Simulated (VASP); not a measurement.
# BaRu (P-6m2) in VASP: reference runs

Reference runs on BaRu: the cell as given and a disturbed copy.

All numbers are computed with VASP 6.6.1; they aren't measurements. Logs are shortened: lines on timing, memory, paths and dates and some standing lists are left out, and cuts for length are marked.

**1. Starting point**

It takes space group P-6m2 (No. 187, hexagonal). The conventional cell has a = 3.514 Å, b = 3.514 Å, c = 4.676 Å, α = 90.00°, β = 90.00°, γ = 120.00°. Ba (site symmetry -6m2) is surrounded by 6 Ru at 3.10 Å and 6 Ba at 3.51 Å. Around Ru (site symmetry -6m2) lie 6 Ba at 3.10 Å and 6 Ru at 3.51 Å.

The cell was built by a generator and needn't be a form met in nature.

**2. Single point, PBE**

Input file INCAR:

```
SYSTEM = BaRu
PREC     = Accurate       ! precision mode
ENCUT    = 520            ! plane-wave cutoff, eV
EDIFF    = 1E-7           ! SCF threshold, eV
ISMEAR   = -1             ! smearing method
SIGMA    = 0.05           ! smearing width, eV
LREAL    = .FALSE.        ! projectors in reciprocal space
LASPH    = .TRUE.         ! aspherical terms in the spheres
NELM     = 80             ! most SCF steps
ALGO     = Normal         ! electronic algorithm
ISIF     = 2              ! what is computed and relaxed
LWAVE    = .FALSE.        ! write WAVECAR
LCHARG   = .FALSE.        ! write CHGCAR
GGA      = PE             ! functional
NBANDS   = 19             ! bands
```

Input file KPOINTS:

```
Automatic mesh
0
G
  9 9 6
  0 0 0
```

Input file POSCAR:

```
BaRu
1.0
    3.5138400000      0.0000000000      0.0000000000
   -1.7569200000      3.0430700000      0.0000000000
    0.0000000000      0.0000000000      4.6756900000
Ba Ru
1 1
Direct
    0.0000000000      0.0000000000      0.5000000000
    0.6666700000      0.3333300000      0.0000000000
```

Potentials or basis: VASP PAW PBE potentials, release 64 (Ba_sv, Ru_pv).

On the command line:

```bash
> cat potpaw_PBE.64/Ba_sv/POTCAR potpaw_PBE.64/Ru_pv/POTCAR > POTCAR
> mpirun -np 1 vasp_std > vasp.out
```

OUTCAR:

```text
SYSTEM = BaRu
   PREC = Accurate
   ENCUT = 520
   EDIFF = 1E-7
   ISMEAR = -1
   LREAL = .FALSE.
   LASPH = .TRUE.
   NELM = 80
   ISIF = 2
   GGA = PE

 ion  position               nearest neighbor table
   1  0.000  0.000  0.500-   2 3.10   2 3.10   2 3.10   2 3.10   2 3.10   2 3.10
   2  0.667  0.333  0.000-   1 3.10   1 3.10   1 3.10   1 3.10   1 3.10   1 3.10

  LATTYP: Found a hexagonal cell.
 ALAT       =     3.5138400000
 C/A-ratio  =     1.3306496596

  Lattice vectors:

 A1 = (   3.5138400000,   0.0000000000,   0.0000000000)
 A2 = (  -1.7569200000,   3.0430700000,   0.0000000000)
 A3 = (   0.0000000000,   0.0000000000,   4.6756900000)

Analysis of symmetry for initial positions (statically):
=====================================================================
 Subroutine PRICEL returns:
 Original cell was already a primitive cell.

 Routine SETGRP: Setting up the symmetry group for a
 hexagonal supercell.

 Subroutine GETGRP returns: Found  4 space group operations
 (whereof  4 operations were pure point group operations)
 out of a pool of 24 trial point group operations.

The static configuration has the point symmetry C_2v.

Analysis of symmetry for dynamics (positions and initial velocities):
=====================================================================
 Subroutine PRICEL returns:
 Original cell was already a primitive cell.

 Routine SETGRP: Setting up the symmetry group for a
 hexagonal supercell.

 Subroutine GETGRP returns: Found  4 space group operations
 (whereof  4 operations were pure point group operations)
 out of a pool of 24 trial point group operations.

The dynamic configuration has the point symmetry C_2v.

 Subroutine INISYM returns: Found  4 space group operations
 (whereof  4 operations are pure point group operations),
 and found     1 'primitive' translations

----------------------------------------------------------------------------------------

                                     Primitive cell

  volume of cell :      49.9965

  direct lattice vectors                    reciprocal lattice vectors
     3.513840000  0.000000000  0.000000000     0.284588940  0.164307755  0.000000000
    -1.756920000  3.043070000  0.000000000     0.000000000  0.328615510  0.000000000
     0.000000000  0.000000000  4.675690000     0.000000000  0.000000000  0.213872177

  length of vectors
     3.513840000  3.513835925  4.675690000     0.328615129  0.328615510  0.213872177

  position of ions in fractional coordinates (direct lattice)
     0.000000000  0.000000000  0.500000000
     0.666670000  0.333330000  0.000000000

  ion indices of the primitive-cell ions
   primitive index   ion index
                 1           1
                 2           2

----------------------------------------------------------------------------------------

 KPOINTS: Automatic mesh

Automatic generation of k-mesh.
 Grid dimensions read from file:
 generate k-points for:    9    9    6

 Generating k-lattice:

  Cartesian coordinates                     Fractional coordinates (reciprocal lattice)
     0.031620993  0.018256417  0.000000000     0.111111111 -0.000000000  0.000000000
     0.000000000  0.036512834  0.000000000     0.000000000  0.111111111  0.000000000
     0.000000000  0.000000000  0.035645363     0.000000000  0.000000000  0.166666667

  Length of vectors
     0.036512792  0.036512834  0.035645363

  Shift w.r.t. Gamma in fractional coordinates (k-lattice)
     0.000000000  0.000000000  0.000000000

 Subroutine IBZKPT returns following result:
 ===========================================

 Found    100 irreducible k-points:

 Following reciprocal coordinates:
            Coordinates               Weight
  0.000000  0.000000  0.000000      1.000000
  0.111111  0.000000  0.000000      4.000000
 -0.111111  0.111111  0.000000      2.000000
  0.222222  0.000000  0.000000      4.000000
 -0.222222  0.222222  0.000000      2.000000
  0.333333  0.000000  0.000000      4.000000
[... 16 lines left out ...]
 -0.222222 -0.444444  0.000000      4.000000
  0.444444  0.333333  0.000000      4.000000
 [... further k-points ...]
   k-points           NKPTS =    100   k-points in BZ     NKDIM =    100   number of bands    NBANDS=     19
   number of dos      NEDOS =    301   number of ions     NIONS =      2
   total plane-waves  NPLWV =  28224
   dimension x,y,z NGX =    28 NGY =   28 NGZ =   36
   dimension x,y,z NGXF=    56 NGYF=   56 NGZF=   72
   ions per type =               1   1
   NGX,Y,Z   is equivalent  to a cutoff of  13.25, 13.25, 12.80 a.u.
   NGXF,Y,Z  is equivalent  to a cutoff of  26.49, 26.49, 25.60 a.u.
 SYSTEM =  BaRu
   PREC   = accura    normal or accurate (medium, high low for compatibility)
   ISTART =      0    job   : 0-new  1-cont  2-samecut
   ICHARG =      2    charge: 1-file 2-atom 10-const
   ISPIN  =      1    spin polarized calculation?
   LNONCOLLINEAR =      F non collinear calculations
   LSORBIT =      F    spin-orbit coupling
   LASPH  =      T    aspherical Exc in radial PAW
   ENCUT  =  520.0 eV  38.22 Ry    6.18 a.u.   6.53  6.53  8.69*2*pi/ulx,y,z
   NELM   =     80;   NELMIN=  2; NELMDL= -5     # of ELM steps
   EDIFF  = 0.1E-06   stopping-criterion for ELM
   LREAL  =      F    real-space projection
[... 7 lines left out ...]
   TEBEG  =    0.0;   TEEND  =   0.0 temperature during run
   PSTRESS=    0.0 pullay stress
   NELECT =      24.0000    total number of electrons
   NUPDOWN=      -1.0000    fix difference up-down
   EMIN   =  10.00;   EMAX   =-10.00  energy-range for DOS
   EFERMI =   0.00;   METHOD = LEGACY
   ISMEAR =    -1;   SIGMA  =   0.05  broadening in eV -4-tet -1-fermi 0-gaus
   EFERMI_NEDOS =   21; number of points for ismear=-14 and -15
   IALGO  =     38    algorithm
   IMIX   =      4    mixing-type and parameters
     AMIX     =   0.40;   BMIX     =  1.00
     AMIX_MAG =   1.60;   BMIX_MAG =  1.00
  volume/ion in A,a.u.               =      25.00       168.70
  Fermi-wavevector in a.u.,A,eV,Ry     =   1.281835  2.422316 22.355736  1.643100
  Thomas-Fermi vector in A             =   2.414181
   LORBIT       =      0    0 simple, 1 ext, 2 COOP (PROOUT), +10 PAW based schemes
   GGA     = PE    functional components
   LHFCALC =     F    Hartree Fock is set to
   AEXX    =    0.0000 exact exchange contribution
   IVDW    =     0    specifies the selected vdW correction
   LEPSILON=     F    determine dielectric tensor
   LRPA    =     F    only Hartree local field effects (RPA)
 non-spin polarized calculation
  energy-cutoff  :      520.00
  volume of cell :       50.00
 maximum number of plane-waves:      1386
 NGX is ok and might be reduce to    28
   NGX = 13   NGY = 13   NGZ = 17

 number of electron      23.9999998 magnetization

 Free energy of the ion-electron system (eV)
  ---------------------------------------------------
  ext. energy  EPLUGINS =         0.00000000
  ---------------------------------------------------
  free energy    TOTEN  =        -8.64986822 eV

  energy without entropy =       -8.62663360  energy(sigma->0) =       -8.63825091

 E-fermi :   5.3734     XC(G=0): -10.7609

 val. band max:        5.3708531319   @ k =  -0.1111   0.4444   0.3333
 cond. band min:       5.3748188462   @ k =  -0.3333   0.3333   0.5000
 fundamental gap:      0.0039657143
 Fermi energy:         5.3734108146

 k-point     1 :       0.0000    0.0000    0.0000
  band No.  band energies     occupation
      1     -36.0655      2.00000
      2     -36.0655      2.00000
      3     -35.8414      2.00000
      4     -22.2244      2.00000
      5      -7.3917      2.00000
      6      -6.2209      2.00000
[... 11 lines left out ...]
     18      12.7092      0.00000
     19      12.7093      0.00000

 k-point     2 :       0.1111    0.0000    0.0000
  band No.  band energies     occupation
      1     -36.0708      2.00000
      2     -36.0669      2.00000
      3     -35.8407      2.00000
      4     -22.1743      2.00000
      5      -7.3506      2.00000
      6      -6.6018      2.00000
[... 11 lines left out ...]
     18      12.7533      0.00000
     19      14.1941      0.00000

 k-point     3 :      -0.1111    0.1111    0.0000
  band No.  band energies     occupation
      1     -36.0708      2.00000
      2     -36.0669      2.00000
      3     -35.8407      2.00000
      4     -22.1743      2.00000
      5      -7.3506      2.00000
      6      -6.6018      2.00000
[... 11 lines left out ...]
     18      12.7532      0.00000
     19      14.1941      0.00000

 k-point     4 :       0.2222    0.0000    0.0000
  band No.  band energies     occupation
      1     -36.0843      2.00000
      2     -36.0703      2.00000
      3     -35.8387      2.00000
      4     -22.0436      2.00000
      5      -7.4503      2.00000
      6      -7.2431      2.00000
[... 11 lines left out ...]
     18      12.8498      0.00000
     19      15.5955      0.00000

 k-point     5 :      -0.2222    0.2222    0.0000
  band No.  band energies     occupation
      1     -36.0843      2.00000
      2     -36.0703      2.00000
      3     -35.8387      2.00000
      4     -22.0436      2.00000
      5      -7.4503      2.00000
      6      -7.2431      2.00000
[... 11 lines left out ...]
     18      12.8498      0.00000
     19      15.5988      0.00000

 k-point     6 :       0.3333    0.0000    0.0000
  band No.  band energies     occupation
      1     -36.0995      2.00000
      2     -36.0741      2.00000
      3     -35.8365      2.00000
      4     -21.8880      2.00000
      5      -8.2839      2.00000
      6      -7.1142      2.00000
[... 11 lines left out ...]
     18      12.9371      0.00000
     19      13.9628      0.00000

 k-point     7 :      -0.3333    0.3333    0.0000
  band No.  band energies     occupation
      1     -36.0995      2.00000
      2     -36.0741      2.00000
      3     -35.8365      2.00000
      4     -21.8880      2.00000
      5      -8.2839      2.00000
      6      -7.1142      2.00000
[... 11 lines left out ...]
     18      12.9370      0.00000
     19      13.9628      0.00000

 k-point     8 :       0.4444    0.0000    0.0000
  band No.  band energies     occupation
      1     -36.1094      2.00000
      2     -36.0767      2.00000
      3     -35.8350      2.00000
      4     -21.7817      2.00000
      5      -8.7785      2.00000
      6      -7.0258      2.00000
[... 256 lines left out ...]
 k-point    20 :       0.2222    0.2222    0.0000
  band No.  band energies     occupation
      1     -36.1005      2.00000
      2     -36.0816      2.00000
      3     -35.8355      2.00000
      4     -21.8178      2.00000
      5      -8.3120      2.00000
      6      -7.2048      2.00000
[... 11 lines left out ...]
     18      11.9728      0.00000
     19      13.3269      0.00000

 k-point    21 :      -0.2222    0.4444    0.0000
  band No.  band energies     occupation
      1     -36.1005      2.00000
      2     -36.0816      2.00000
      3     -35.8355      2.00000
      4     -21.8178      2.00000
      5      -8.3120      2.00000
      6      -7.2048      2.00000
[... 11 lines left out ...]
     18      11.9728      0.00000
     19      13.3270      0.00000

 k-point    22 :       0.3333    0.2222    0.0000
  band No.  band energies     occupation
      1     -36.1040      2.00000
      2     -36.0876      2.00000
      3     -35.8344      2.00000
      4     -21.7356      2.00000
      5      -8.4986      2.00000
      6      -7.5575      2.00000
[... 11 lines left out ...]
     18      11.8952      0.00000
     19      12.4806      0.00000

 k-point    23 :      -0.2222   -0.4444    0.0000
  band No.  band energies     occupation
      1     -36.1041      2.00000
      2     -36.0876      2.00000
      3     -35.8344      2.00000
      4     -21.7356      2.00000
      5      -8.4986      2.00000
      6      -7.5574      2.00000
[... 11 lines left out ...]
     18      11.8951      0.00000
     19      12.4806      0.00000

 k-point    24 :       0.4444    0.3333    0.0000
  band No.  band energies     occupation
      1     -36.1040      2.00000
      2     -36.0876      2.00000
      3     -35.8344      2.00000
      4     -21.7356      2.00000
      5      -8.4986      2.00000
      6      -7.5574      2.00000
[... 11 lines left out ...]
     18      11.8951      0.00000
     19      12.4806      0.00000

 [... further k-points ...]
[... 5 lines left out ...]
  --------------------------------------------------------------------------------------
  -------------------------------------------------------------------------------------
  Total        0.6949284      0.6948911      1.0287147     -0.0000305      0.0000000      0.0000000
  in kB       22.2695289     22.2683330     32.9659728     -0.0009761      0.0000000      0.0000000
  external PRESSURE =      25.8346116 kB  Pullay stress =       0.0000000 kB

 VOLUME and BASIS-vectors are now :
 -----------------------------------------------------------------------------
  energy-cutoff  :      520.00
  volume of cell :       50.00
      direct lattice vectors                 reciprocal lattice vectors
     3.513840000  0.000000000  0.000000000     0.284588940  0.164307755  0.000000000
    -1.756920000  3.043070000  0.000000000     0.000000000  0.328615510  0.000000000
     0.000000000  0.000000000  4.675690000     0.000000000  0.000000000  0.213872177

 POSITION                                       TOTAL-FORCE (eV/Angst)
 -----------------------------------------------------------------------------------
      0.00000      0.00000      2.33785        -0.000012      0.000007      0.000000
      1.75694      1.01435      0.00000         0.000012     -0.000007      0.000000
 -----------------------------------------------------------------------------------
    total drift:                               -0.000024     -0.000043      0.000000

  FREE ENERGIE OF THE ION-ELECTRON SYSTEM (eV)
  ---------------------------------------------------
  free  energy   TOTEN  =        -8.6498682228 eV

  energy  without entropy=       -8.6266336004  energy(sigma->0) =       -8.63825091
```

Run time: 34 s. Hardware: 1 thread of Intel Xeon 6975P-C (Granite Rapids), shared host; peak memory 0.24 GiB.

Results:

```yaml
Free_energy: -8.6499 eV
Pressure: 2.6 GPa
Band_gap_on_the_k_mesh: none (metal or under the smearing width)
```

Levels at points of the mesh, in eV from the Fermi level:
| k point | band 9 | band 10 | band 11 | band 12 | band 13 | band 14 | band 15 | band 16 |
| --- | --- | --- | --- | --- | --- | --- | --- | --- |
| (0.00, 0.00, 0.00) | -2.02 | -0.74 | -0.74 | -0.37 | -0.37 | 2.24 | 3.30 | 3.30 |
| (0.00, 0.00, 0.50) | -0.99 | -0.99 | -0.54 | -0.54 | -0.37 | 0.52 | 3.72 | 4.42 |

(Continued in part 2 of 2.)
